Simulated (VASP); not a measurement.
# KNaH2 (alpha-NaFeO2 type (invented)) (R-3m) in VASP: further runs

The runs below take KNaH2 (alpha-NaFeO2 type (invented)) through relaxation of shape and atoms at fixed volume, with PBEsol.

Everything below comes from runs of VASP 6.6.1. Logs are shortened: lines on timing, memory, paths and dates and some standing lists are left out, and cuts for length are marked.

## 1. The cell of the first run

The structure is trigonal, space group R-3m (No. 166). The conventional cell has a = 3.538 Å, b = 3.538 Å, c = 17.603 Å, α = 90.00°, β = 90.00°, γ = 120.00°. Na (site symmetry -3m) has 6 H at 2.42 Å within 3.2 Å. K (site symmetry -3m) has 6 H at 2.62 Å within 3.5 Å. H (site symmetry 3m) has 3 Na at 2.42 Å and 3 K at 2.62 Å within 3.2 Å.

## 2. Relaxation of shape and atoms at fixed volume, PBEsol (volume scaled by 0.9)

File INCAR:

```
SYSTEM = KNaH2
PREC = Accurate
ENCUT = 600
EDIFF = 1E-7
ISMEAR = 0
SIGMA = 0.02
LREAL = .False.
LASPH = .True.
NELM = 60
ALGO = Normal
ISIF = 4
LWAVE = .False.
LCHARG = .False.
GGA = PS
IBRION = 2
NSW = 80
EDIFFG = -0.001
```

File KPOINTS:

```
Automatic mesh
0
Gamma
  9 9 9
  0 0 0
```

File POSCAR:

```
KNaH2
1.0
    1.7687949336      1.0212143940      5.8675942430
   -1.7687949336      1.0212143940      5.8675942430
    0.0000000000     -2.0424282992      5.8675943281
Na K H
1 1 2
Direct
    1.0000000000      0.0000000000      0.0000000000
    0.5000000000      0.5000000000      0.5000000000
    0.2596995310      0.2596995310      0.2596995310
    0.7403004690      0.7403004690      0.7403004690
```

Potentials or basis: VASP PAW PBE potentials, release 64 (Na_pv, K_sv, H).

The run is started by

```console
> cat potpaw_PBE.64/Na_pv/POTCAR potpaw_PBE.64/K_sv/POTCAR potpaw_PBE.64/H/POTCAR > POTCAR
> mpirun -np 1 vasp_std > vasp.out
```

OUTCAR:

```text
SYSTEM = KNaH2
   PREC = Accurate
   ENCUT = 600
   EDIFF = 1E-7
   ISMEAR = 0
   LREAL = .False.
   LASPH = .True.
   NELM = 60
   ISIF = 4
   GGA = PS
   IBRION = 2
   NSW = 80
   EDIFFG = -0.001

 ion  position               nearest neighbor table
   1  0.000  0.000  0.000-
   2  0.500  0.500  0.500-
   3  0.260  0.260  0.260-
   4  0.740  0.740  0.740-

  LATTYP: Found a trigonal (rhomboedric) cell.
 ALAT       =     6.2129040356
 COS(alpha) =     0.8378952743

  Lattice vectors:

 A1 = (   1.7687949336,   1.0212143940,   5.8675942430)
 A2 = (  -1.7687949336,   1.0212143940,   5.8675942430)
 A3 = (   0.0000000000,  -2.0424282992,   5.8675943281)

Analysis of symmetry for initial positions (statically):
=====================================================================
 Subroutine PRICEL returns:
 Original cell was already a primitive cell.

 Routine SETGRP: Setting up the symmetry group for a
 trigonal (rhombohedral) supercell.

 Subroutine GETGRP returns: Found 12 space group operations
 (whereof 12 operations were pure point group operations)
 out of a pool of 12 trial point group operations.

The static configuration has the point symmetry D_3d.

Analysis of symmetry for dynamics (positions and initial velocities):
=====================================================================
 Subroutine PRICEL returns:
 Original cell was already a primitive cell.

 Routine SETGRP: Setting up the symmetry group for a
 trigonal (rhombohedral) supercell.

 Subroutine GETGRP returns: Found 12 space group operations
 (whereof 12 operations were pure point group operations)
 out of a pool of 12 trial point group operations.

The dynamic configuration has the point symmetry D_3d.

 Subroutine INISYM returns: Found 12 space group operations
 (whereof 12 operations are pure point group operations),
 and found     1 'primitive' translations

----------------------------------------------------------------------------------------

                                     Primitive cell

  volume of cell :      63.5925

  direct lattice vectors                    reciprocal lattice vectors
     1.768794934  1.021214394  5.867594243     0.282678331  0.163204412  0.056809195
    -1.768794934  1.021214394  5.867594243    -0.282678331  0.163204412  0.056809195
     0.000000000 -2.042428299  5.867594328     0.000000000 -0.326408820  0.056809209

  length of vectors
     6.212904036  6.212904036  6.212904036     0.331315565  0.331315565  0.331315565

[... 115 lines left out ...]
 conjugate gradient relaxation of ions
 non-spin polarized calculation
 Gauss-broadening in eV      SIGMA  =   0.02
  energy-cutoff  :      600.00
  volume of cell :       63.59
 maximum number of plane-waves:      2141
 NGX is ok and might be reduce to    50
   NGX = 25   NGY = 25   NGZ = 25

--------------------------------------- Ionic step        1  -------------------------------------------

 number of electron      17.9999995 magnetization

 Free energy of the ion-electron system (eV)
  ---------------------------------------------------
  ext. energy  EPLUGINS =         0.00000000
  ---------------------------------------------------
  free energy    TOTEN  =        -9.73664113 eV

  energy without entropy =       -9.73664113  energy(sigma->0) =       -9.73664113

------------------------ aborting loop because EDIFF is reached ----------------------------------------

  FORCE on cell =-STRESS in cart. coord.  units (eV):
  Direction    XX          YY          ZZ          XY          YZ          ZX
  --------------------------------------------------------------------------------------
  -------------------------------------------------------------------------------------
  Total        0.9195212      0.9195212      1.0330920      0.0000000      0.0000000      0.0000000
  in kB       23.1668333     23.1668333     26.0281876      0.0000000      0.0000001      0.0000000
  external PRESSURE =      24.1206181 kB  Pullay stress =       0.0000000 kB
[... 95 lines left out ...]
  FREE ENERGIE OF THE ION-ELECTRON SYSTEM (eV)
  ---------------------------------------------------
  free  energy   TOTEN  =        -9.7377601327 eV

  energy  without entropy=       -9.7377601327  energy(sigma->0) =       -9.73776013

[... ionic steps 4 to 7 ...]

--------------------------------------- Ionic step        8  -------------------------------------------

 number of electron      17.9999996 magnetization

------------------------ aborting loop because EDIFF is reached ----------------------------------------
[... 71 lines left out ...]
--------------------------------------- Ionic step       10  -------------------------------------------

 number of electron      17.9999996 magnetization

 Free energy of the ion-electron system (eV)
  ---------------------------------------------------
  ext. energy  EPLUGINS =         0.00000000
  ---------------------------------------------------
  free energy    TOTEN  =        -9.73792746 eV

  energy without entropy =       -9.73792746  energy(sigma->0) =       -9.73792746

 E-fermi :  -0.8139     XC(G=0):  -8.1217

 val. band max:       -0.9023966111   @ k =  -0.4444   0.1111   0.1111
 cond. band min:       2.4069760899   @ k =   0.0000   0.0000   0.0000
 fundamental gap:      3.3093727010
 Fermi energy:        -0.8139177002

 k-point     1 :       0.0000    0.0000    0.0000
  band No.  band energies     occupation
      1     -29.8523      2.00000
      2     -22.8433      2.00000
      3     -22.7643      2.00000
      4     -22.7643      2.00000
      5     -13.4480      2.00000
      6     -13.1126      2.00000
      7     -13.1126      2.00000
      8      -4.0152      2.00000
      9      -1.2243      2.00000
     10       2.4070      0.00000
     11       6.9460      0.00000
     12       6.9460      0.00000
     13       8.6644      0.00000
[... 354 lines left out ...]
  band No.  band energies     occupation
      1     -29.7556      2.00000
      2     -22.8339      2.00000
      3     -22.8165      2.00000
      4     -22.7762      2.00000
      5     -13.8422      2.00000
      6     -13.2842      2.00000
      7     -13.2679      2.00000
      8      -1.5372      2.00000
      9      -1.3622      2.00000
     10       2.5525      0.00000
     11       4.4903      0.00000
     12       5.3968      0.00000
     13       7.7245      0.00000

 [... further k-points ...]
[... 5 lines left out ...]
  --------------------------------------------------------------------------------------
  -------------------------------------------------------------------------------------
  Total        0.9340978      0.9340978      0.9284786      0.0000000     -0.0000000      0.0000000
  in kB       23.5340818     23.5340818     23.3925087      0.0000000     -0.0000000      0.0000000
  external PRESSURE =      23.4868908 kB  Pullay stress =       0.0000000 kB
[... 19 lines left out ...]
  FREE ENERGIE OF THE ION-ELECTRON SYSTEM (eV)
  ---------------------------------------------------
  free  energy   TOTEN  =        -9.7379274601 eV

  energy  without entropy=       -9.7379274601  energy(sigma->0) =       -9.73792746

 reached required accuracy - stopping structural energy minimisation
```

Wall time 6 min (1 thread of Intel Xeon 6975P-C (Granite Rapids), shared host); peak memory 0.41 GiB.

What came out:

| Property | Result |
| --- | --- |
| Free energy | -9.7379 eV |
| Energy gained by relaxing | 0.3 meV/atom |
| Ionic steps | 10 |
| Pressure after relaxing | 2.3 GPa |
| Band gap on the k mesh | 3.31 eV, indirect (least direct gap 3.59 eV) |

The path:
```
step  energy change (eV)  largest force (eV/Å)  pressure (GPa)  volume (Å³)
   1              0.0000                0.0556            2.41        63.59
   2             -0.0004                0.0471            2.40        63.59
   3             -0.0011                0.0215            2.37        63.59
   4             -0.0008                0.0303            2.31        63.59
   5             -0.0013                0.0027            2.35        63.59
   6             -0.0013                0.0016            2.35        63.59
   7             -0.0013                0.0009            2.35        63.59
   8             -0.0013                0.0012            2.35        63.59
   9             -0.0013                0.0011            2.35        63.59
  10             -0.0013                0.0001            2.35        63.59
```

Final structure:
```xyz
4
Lattice="1.7642 1.0186 5.8979 -1.7642 1.0186 5.8979 0.0000 -2.0372 5.8979" Properties=species:S:1:pos:R:3 pbc="T T T"
Na    0.0000    0.0000    0.0000
K     0.0000    0.0000    8.8469
H     0.0000    0.0000    4.6128
H     0.0000    0.0000   13.0810
```

Caveat: the cell differs from its parent crystal (volume scaled by 0.9); the PAW data sets were made with another functional, which shifts forces and pressure a little. A k mesh can miss the band edges.

## 3. Relaxation of shape and atoms at fixed volume, PBEsol (volume scaled by 1.06)

File INCAR:

```
PREC = Accurate ; ENCUT = 600
EDIFF = 1E-7 ; ISMEAR = 0
SIGMA = 0.02 ; LREAL = False
LASPH = True ; NELM = 100
ALGO = Normal ; ISIF = 4
LWAVE = False ; LCHARG = False
GGA = PS ; IBRION = 2
NSW = 80 ; EDIFFG = -0.001
```

File KPOINTS:

```
Automatic mesh
0
Gamma
  9 9 9
```

File POSCAR:

```
KNaH2
1.0
    1.8679501021      1.0784616663      6.1965200471
   -1.8679501021      1.0784616663      6.1965200471
    0.0000000000     -2.1569228165      6.1965201369
Na K H
1 1 2
Direct
    1.0000000000      0.0000000000      0.0000000000
    0.5000000000      0.5000000000      0.5000000000
    0.2596995310      0.2596995310      0.2596995310
    0.7403004690      0.7403004690      0.7403004690
```

Potentials or basis: VASP PAW PBE potentials, release 64 (Na_pv, K_sv, H).

The run is started by

```console
> cat potpaw_PBE.64/Na_pv/POTCAR potpaw_PBE.64/K_sv/POTCAR potpaw_PBE.64/H/POTCAR > POTCAR
> mpirun -np 1 vasp_std > vasp.out
```

OUTCAR:

```text
PREC = Accurate
   ENCUT = 600
   EDIFF = 1E-7
   ISMEAR = 0
   LREAL = False
   LASPH = True
   NELM = 100
   ISIF = 4
   GGA = PS
   IBRION = 2
   NSW = 80
   EDIFFG = -0.001

 ion  position               nearest neighbor table
   1  0.000  0.000  0.000-
   2  0.500  0.500  0.500-
   3  0.260  0.260  0.260-
   4  0.740  0.740  0.740-

  LATTYP: Found a trigonal (rhomboedric) cell.
 ALAT       =     6.5611872282
 COS(alpha) =     0.8378952743

  Lattice vectors:

 A1 = (   1.8679501021,   1.0784616663,   6.1965200471)
 A2 = (  -1.8679501021,   1.0784616663,   6.1965200471)
 A3 = (   0.0000000000,  -2.1569228165,   6.1965201369)

Analysis of symmetry for initial positions (statically):
=====================================================================
 Subroutine PRICEL returns:
[... 419 lines left out ...]
 fundamental gap:      3.2832650809
 Fermi energy:        -1.3146612254

 k-point     1 :       0.0000    0.0000    0.0000
  band No.  band energies     occupation
      1     -30.4156      2.00000
      2     -23.6879      2.00000
      3     -23.6340      2.00000
      4     -23.6340      2.00000
      5     -13.9846      2.00000
      6     -13.7981      2.00000
      7     -13.7981      2.00000
      8      -4.1483      2.00000
      9      -1.7605      2.00000
     10       1.8069      0.00000
     11       6.2349      0.00000
     12       6.2349      0.00000
     13       7.2677      0.00000
[... 354 lines left out ...]
  band No.  band energies     occupation
      1     -30.3658      2.00000
      2     -23.6835      2.00000
      3     -23.6614      2.00000
      4     -23.6405      2.00000
      5     -14.2499      2.00000
      6     -13.8960      2.00000
      7     -13.8901      2.00000
      8      -1.9760      2.00000
      9      -1.7843      2.00000
     10       1.9311      0.00000
     11       3.4788      0.00000
     12       4.7861      0.00000
     13       6.8939      0.00000

 [... further k-points ...]
[... 5 lines left out ...]
  --------------------------------------------------------------------------------------
  -------------------------------------------------------------------------------------
  Total       -0.4308964     -0.4308964     -0.4286137      0.0000000      0.0000000      0.0000000
  in kB       -9.2175264     -9.2175264     -9.1686973      0.0000000      0.0000000      0.0000000
  external PRESSURE =      -9.2012501 kB  Pullay stress =       0.0000000 kB
[... 19 lines left out ...]
  FREE ENERGIE OF THE ION-ELECTRON SYSTEM (eV)
  ---------------------------------------------------
  free  energy   TOTEN  =        -9.7754669679 eV

  energy  without entropy=       -9.7754669679  energy(sigma->0) =       -9.77546697

 reached required accuracy - stopping structural energy minimisation
```

CONTCAR:

```text
KNaH2
   1.00000000000000
     1.8697440732680519    1.0794974157054784    6.1846349494350266
    -1.8697440732680519    1.0794974157054784    6.1846349494350266
     0.0000000000000000   -2.1589943163109000    6.1846350393230924
  Na              K               H
     1     1     2
Direct
     0.0000000000000000    0.0000000000000000    0.0000000000000000
     0.5000000000000000    0.5000000000000000    0.5000000000000000
     0.2592055113432004    0.2592055113432004    0.2592055113432005
     0.7407944886567995    0.7407944886567995    0.7407944886567995

  0.00000000E+00  0.00000000E+00  0.00000000E+00
  0.00000000E+00  0.00000000E+00  0.00000000E+00
  0.00000000E+00  0.00000000E+00  0.00000000E+00
  0.00000000E+00  0.00000000E+00  0.00000000E+00
```

Run time: 6.3 min. Hardware: 1 thread of Intel Xeon 6975P-C (Granite Rapids), shared host; peak memory 0.48 GiB.

Results:

```
Free energy               : -9.7755 eV
Energy gained by relaxing : 0.1 meV/atom
Ionic steps               : 7
Pressure after relaxing   : -0.9 GPa
Band gap on the k mesh    : 3.28 eV, indirect (least direct gap 3.53 eV)
```

Step by step:
| step | energy change (eV) | largest force (eV/Å) | pressure (GPa) | volume (Å³) |
| --- | --- | --- | --- | --- |
| 1 | 0.0000 | 0.0214 | -0.94 | 74.90 |
| 2 | -0.0001 | 0.0189 | -0.94 | 74.90 |
| 3 | -0.0002 | 0.0114 | -0.93 | 74.90 |
| 4 | -0.0002 | 0.0034 | -0.91 | 74.90 |
| 5 | -0.0002 | 0.0032 | -0.92 | 74.90 |
| 6 | -0.0002 | 0.0021 | -0.92 | 74.90 |
| 7 | -0.0002 | 0.0001 | -0.92 | 74.90 |

Final structure:
```cif
data_structure
_symmetry_space_group_name_H-M 'P 1'
_symmetry_Int_Tables_number 1
_cell_length_a 6.5506
_cell_length_b 6.5506
_cell_length_c 6.5506
_cell_angle_alpha 33.169
_cell_angle_beta 33.169
_cell_angle_gamma 33.169
_cell_volume 74.90
loop_
_atom_site_label
_atom_site_type_symbol
_atom_site_fract_x
_atom_site_fract_y
_atom_site_fract_z
_atom_site_occupancy
Na1 Na 0.00000 0.00000 0.00000 1
K1 K 0.50000 0.50000 0.50000 1
H1 H 0.25921 0.25921 0.25921 1
H2 H 0.74079 0.74079 0.74079 1
```

Levels at points of the mesh, in eV from the valence-band top:
| k point | band 5 | band 6 | band 7 | band 8 | band 9 | band 10 | band 11 | band 12 | band 13 |
| --- | --- | --- | --- | --- | --- | --- | --- | --- | --- |
| (0.00, 0.00, 0.00) | -12.51 | -12.32 | -12.32 | -2.67 | -0.28 | 3.28 | 7.71 | 7.71 | 8.74 |

Caveat: the cell differs from its parent crystal (volume scaled by 1.06); the PAW data sets were made with another functional, which shifts forces and pressure a little.
